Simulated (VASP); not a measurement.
# Rb: Rb into a neighbouring Rb vacancy

How hard is this move in Rb: Rb into a neighbouring Rb vacancy? Both ends are relaxed first, then a band of images between them.

Method: PBEsol; plane waves and PAW (Rb_pv), in VASP 6.6.1.

Report form: the programs' logs are mostly left out.

## (1) The host crystal

The structure is cubic, space group Im-3m (No. 229). Conventional cell: a = 5.590 Å, b = 5.590 Å, c = 5.590 Å, α = 90.00°, β = 90.00°, γ = 90.00°. Nearest to Rb lie 8 Rb at 4.84 Å.

As a file:

```cif
data_structure
_symmetry_space_group_name_H-M 'P 1'
_symmetry_Int_Tables_number 1
_cell_length_a 4.8411
_cell_length_b 4.8411
_cell_length_c 4.8411
_cell_angle_alpha 109.471
_cell_angle_beta 109.471
_cell_angle_gamma 109.471
_cell_volume 87.34
loop_
_atom_site_label
_atom_site_type_symbol
_atom_site_fract_x
_atom_site_fract_y
_atom_site_fract_z
_atom_site_occupancy
Rb1 Rb 0.00000 0.00000 0.00000 1
```

## (2) Relax the host

The later steps need the crystal at this functional's own lattice; a raised cutoff keeps the stress reliable while the cell changes.

INCAR

```
SYSTEM = Rb
PREC = Accurate
ENCUT = 350
EDIFF = 1E-06
NELM = 120
ISMEAR = 1
SIGMA = 0.15
LREAL = .FALSE.
ALGO = Normal
GGA = PS
NBANDS = 9
LORBIT = 11
LWAVE = .FALSE.
LCHARG = .FALSE.
KPAR = 6
IBRION = 2
NSW = 40
ISIF = 3
EDIFFG = -0.02
POTIM = 0.4
```

POSCAR

```
Rb
1.0
   -2.7950000000      2.7950000000      2.7950000000
    2.7950000000     -2.7950000000      2.7950000000
    2.7950000000      2.7950000000     -2.7950000000
Rb
1
Direct
    0.0000000000      0.0000000000      0.0000000000
```

KPOINTS

```
Automatic mesh
0
Gamma
8 8 8
0 0 0
```

PAW data sets: Rb_pv (PBE family, release 64).

Launch:

```sh
mpirun -np 6 vasp_std
```

The job ended after 2 s (6 MPI ranks of Intel Xeon 6975P-C (Granite Rapids), shared host; peak memory 0.95 GiB; 8.7 s of CPU time).

This run has no spin polarisation. Its electron count is odd, so without a moment it is a metal by construction. The k-mesh is coarse for a metal. The PAW data sets were made with PBE, which is usual practice but a small mismatch for other functionals. The run keeps the 48 symmetry operations of its start, so it cannot find a distortion of lower symmetry.

Little changed from the start: no atom moved by 0.005 Å and no cell edge by 0.1 %.

Numbers from this step:

```
electronic cycles       : 10
electrons               : 7
free energy (TOTEN)     : -0.9990 eV
energy at zero smearing : -0.9980 eV
Fermi energy            : -1.083 eV
metallic                : yes
```

The start already met the threshold, so nothing moved.

## (3) Relax the start

System of this step: Rb. The cell holds 53 atoms: 53 Rb. Its edges and angles: a = 16.770 Å, b = 16.770 Å, c = 16.770 Å, α = 90.0°, β = 90.0°, γ = 90.0°. It derives from Rb. Nearest the centre at fractional (0.083, 0.083, 0.083): Rb5 at 2.40 Å, Rb11 at 4.59 Å, Rb1 at 4.63 Å, Rb4 at 4.64 Å, Rb3 at 4.65 Å, Rb28 at 4.66 Å, Rb33 at 4.66 Å, Rb37 at 6.07 Å.

A path needs two true minima; the start is relaxed with symmetry off.

INCAR

```
SYSTEM = Rb
PREC = Normal
ENCUT = 280
EDIFF = 1E-05
NELM = 120
ISMEAR = 1
SIGMA = 0.15
LREAL = Auto
ALGO = Fast
GGA = PS
NBANDS = 222
LORBIT = 11
LWAVE = .FALSE.
LCHARG = .FALSE.
NCORE = 6
IBRION = 2
NSW = 60
ISIF = 2
EDIFFG = -0.05
POTIM = 0.4
MAXMIX = 40
ISYM = 0
```

POSCAR

```
Rb
1.0
   16.7700000000      0.0000000000      0.0000000000
    0.0000000000     16.7700000000      0.0000000000
    0.0000000000      0.0000000000     16.7700000000
Rb
53
Direct
    0.3337454790      0.0009798666      0.0003940812
    0.6651125138      0.0010797327      0.0005323489
   -0.0006403736      0.3340263781      0.0004347912
    0.0003507841      0.0000338965      0.3339853464
    0.1657883673      0.1664723793      0.1660916884
    0.3340475208      0.3333807061     -0.0003487856
    0.3324008247     -0.0003067290      0.3333430437
    0.4996713144      0.1682099748      0.1678672920
    0.6634333185      0.3310804851     -0.0002084342
    0.6661631599      0.0002547919      0.3335925127
    0.8358590802      0.1653404642      0.1662163328
    0.0024362214      0.6674379285      0.0007907733
   -0.0006130070      0.3313678292      0.3335330527
    0.1667966775      0.4985362528      0.1658518466
    0.3332474136      0.6655399504     -0.0001171973
    0.0001138736      0.0000424404      0.6660628603
    0.1673747741      0.1677294776      0.5003826456
    0.3323575071      0.3342059061      0.3327353130
    0.5010484921      0.4987217801      0.1677572656
    0.6666427389      0.6651774015     -0.0003743583
    0.3333978560      0.0003253325      0.6654953034
    0.4986793404      0.1669046924      0.4994433517
    0.6669475321      0.3342391407      0.3313669799
    0.8336367181      0.5014605211      0.1663118344
    0.6656996845      0.0008971304      0.6669689285
    0.8344017687      0.1662549604      0.4982327749
   -0.0001311995      0.6661349694      0.3342579890
    0.1668975944      0.8313883730      0.1652413082
    0.0010540120      0.3341440250      0.6659031087
    0.1666654159      0.5005313936      0.5005586217
    0.3343783449      0.6669725530      0.3332202405
    0.4996912963      0.8345924183      0.1639822847
    0.1665013055      0.1667060228      0.8316334538
    0.3337302488      0.3325566118      0.6676952234
    0.4998502181      0.5007980361      0.5014536000
    0.6671233508      0.6656222765      0.3315273481
    0.8354244294      0.8332006056      0.1658454801
    0.5001720418      0.1664383884      0.8343496031
    0.6667071296      0.3333497311      0.6658144547
    0.8338933430      0.4987670045      0.5007941436
    0.8351507901      0.1648483172      0.8303920939
    0.0007356932      0.6697053045      0.6654729579
    0.1651750796      0.8340357411      0.4989973505
    0.1660631778      0.4995848331      0.8339678021
    0.3328499673      0.6669980714      0.6664561321
    0.4989926403      0.8329519066      0.4988665478
    0.5000077698      0.4986596706      0.8320299411
    0.6684042479      0.6666032389      0.6666023828
    0.8339433946      0.8328314168      0.4997274474
    0.8338403682      0.5003368108      0.8319507492
    0.1676605160      0.8326291771      0.8320738474
    0.4989260882      0.8328675666      0.8352740611
    0.8319313823      0.8335242407      0.8307837515
```

KPOINTS

```
Automatic mesh
0
Gamma
1 1 1
0 0 0
```

Launch:

```sh
mpirun -np 6 vasp_gam
```

Run time: 41 s. Hardware: 6 MPI ranks; peak memory 1.6 GiB.

The steps of the relaxation:

| step | energy less that of the first step (eV) | largest force (eV/Å) |
| --- | --- | --- |
| 1 | 0.0000 | 0.0597 |
| 2 | -0.0012 | 0.0565 |
| 3 | -0.0048 | 0.0550 |
| 4 | -0.0116 | 0.0503 |
| 5 | -0.0238 | 0.0466 |

The atoms that moved most (Å):

| atom | dx | dy | dz | length |
| --- | --- | --- | --- | --- |
| Rb53 | 0.025 | 0.020 | 0.039 | 0.051 |
| Rb51 | -0.022 | 0.029 | 0.027 | 0.046 |
| Rb33 | -0.021 | -0.021 | 0.032 | 0.044 |
| Rb41 | 0.015 | -0.011 | 0.036 | 0.040 |
| Rb28 | -0.019 | 0.033 | -0.012 | 0.040 |
| Rb5 | -0.019 | -0.025 | -0.024 | 0.040 |
| Rb37 | 0.012 | 0.028 | -0.024 | 0.039 |
| Rb11 | 0.010 | -0.022 | -0.029 | 0.038 |

This step gave:

| Property | Result |
| --- | --- |
| electronic cycles | 30 |
| electrons | 371 |
| free energy (TOTEN) | -54.7643 eV |
| energy at zero smearing | -54.7633 eV |
| Fermi energy | -1.206 eV |

The run ended after 5 ionic steps, 0.024 eV below its first step, once the forces on the free atoms met EDIFFG = -0.05.

## (4) Relax the end

The end state is relaxed in the same way, so that both ends share their errors.

INCAR is that of step 3.

POSCAR

```
Rb
1.0
   16.7700000000      0.0000000000      0.0000000000
    0.0000000000     16.7700000000      0.0000000000
    0.0000000000      0.0000000000     16.7700000000
Rb
53
Direct
    0.3333314646      0.0010728282     -0.0002822461
    0.6659160943      0.0002761014      0.0008350051
    0.0007914819      0.3356857171      0.0002494543
   -0.0007065117     -0.0001502435      0.3332468711
    0.0001296808     -0.0000358113      0.0002074728
    0.3313406678      0.3343227536     -0.0006854374
    0.3319342174      0.0007605858      0.3349043840
    0.5005879883      0.1668588662      0.1655548953
    0.6700913147      0.3343831349     -0.0013587295
    0.6657368660      0.0001037320      0.3314791519
    0.8335344429      0.1661191753      0.1681291242
    0.0011474713      0.6634331718      0.0000497347
   -0.0019290012      0.3346566941      0.3335338173
    0.1673206982      0.4987297260      0.1688472633
    0.3357424846      0.6653968145      0.0004446215
   -0.0008029844     -0.0000281096      0.6651572606
    0.1688934354      0.1655108176      0.4996468887
    0.3339314048      0.3325610487      0.3330479279
    0.4993277998      0.4998408339      0.1652706707
    0.6661443196      0.6664199250     -0.0003980036
    0.3334009421     -0.0003495554      0.6675649510
    0.4996145547      0.1665036976      0.4992071779
    0.6660387420      0.3318252918      0.3339520392
    0.8319707596      0.4991104873      0.1670951040
    0.6671467780     -0.0004771792      0.6642584785
    0.8338348399      0.1669762236      0.4983155859
    0.0009186906      0.6658305310      0.3319902348
    0.1667808357      0.8331204884      0.1669083173
   -0.0019150245      0.3354946095      0.6659479325
    0.1648304600      0.5007380348      0.4995768585
    0.3337207614      0.6662616477      0.3332620866
    0.5002931101      0.8324428707      0.1674761355
    0.1661062611      0.1656294727      0.8334252026
    0.3338640921      0.3330601319      0.6656380206
    0.5007391599      0.4979006216      0.4987705854
    0.6667138019      0.6650434593      0.3333667194
    0.8332679032      0.8344051756      0.1655756824
    0.4992535402      0.1670640211      0.8304024286
    0.6703637953      0.3325001184      0.6657962612
    0.8343603190      0.4999524963      0.4978778430
    0.8340810106      0.1676867953      0.8327967247
   -0.0003358382      0.6672462548      0.6655828501
    0.1671894915      0.8335710179      0.4991950714
    0.1650064379      0.4997309412      0.8322892996
    0.3345276210      0.6668385038      0.6675993853
    0.5001605509      0.8336468707      0.4990661909
    0.5007967173      0.5021284416      0.8329639981
    0.6659597203      0.6664784297      0.6660926890
    0.8324967450      0.8334981438      0.4996530501
    0.8350493424      0.5000002405      0.8337196326
    0.1678020535      0.8329746501      0.8350467937
    0.4992454452      0.8323693170      0.8328965211
    0.8331965207      0.8316621130      0.8332914791
```

KPOINTS is that of step 3.

Launch:

```sh
mpirun -np 6 vasp_gam
```

The job ended after 41 s (6 MPI ranks; peak memory 1.6 GiB; 4 min of CPU time).

Relaxation path:

| step | energy less that of the first step (eV) | largest force (eV/Å) |
| --- | --- | --- |
| 1 | 0.0000 | 0.0605 |
| 2 | -0.0012 | 0.0578 |
| 3 | -0.0049 | 0.0558 |
| 4 | -0.0117 | 0.0527 |
| 5 | -0.0238 | 0.0451 |

The atoms that moved most (Å):

| atom | dx | dy | dz | length |
| --- | --- | --- | --- | --- |
| Rb13 | 0.033 | -0.032 | -0.023 | 0.051 |
| Rb3 | 0.019 | -0.036 | 0.024 | 0.048 |
| Rb7 | -0.012 | 0.018 | -0.038 | 0.044 |
| Rb4 | 0.026 | 0.020 | -0.022 | 0.040 |
| Rb18 | -0.024 | -0.020 | -0.022 | 0.039 |
| Rb5 | 0.020 | 0.022 | 0.021 | 0.037 |
| Rb1 | -0.018 | 0.018 | 0.026 | 0.036 |
| Rb6 | -0.012 | -0.027 | 0.018 | 0.035 |

This step gave:

- free energy (TOTEN): -54.7623 eV
- energy at zero smearing: -54.7619 eV

The run ended after 5 ionic steps, 0.024 eV below its first step, once the forces on the free atoms met EDIFFG = -0.05.

[end of part 1 of 2]

[Lines on the potential files, build, host, timing and source positions are cut from VASP's logs without a mark.]

[Logs are printed without paths, hosts, clocks, repeated set-up lines and the standing remarks that a program may print on its own settings, such as how far it seeks lower states.]

[Hosts, paths, dates, database ids (printed as entryN), source tags and the programs' standing remarks are cut or masked in the printed files.]

[Runs that stopped without an error message from VASP are left out.]
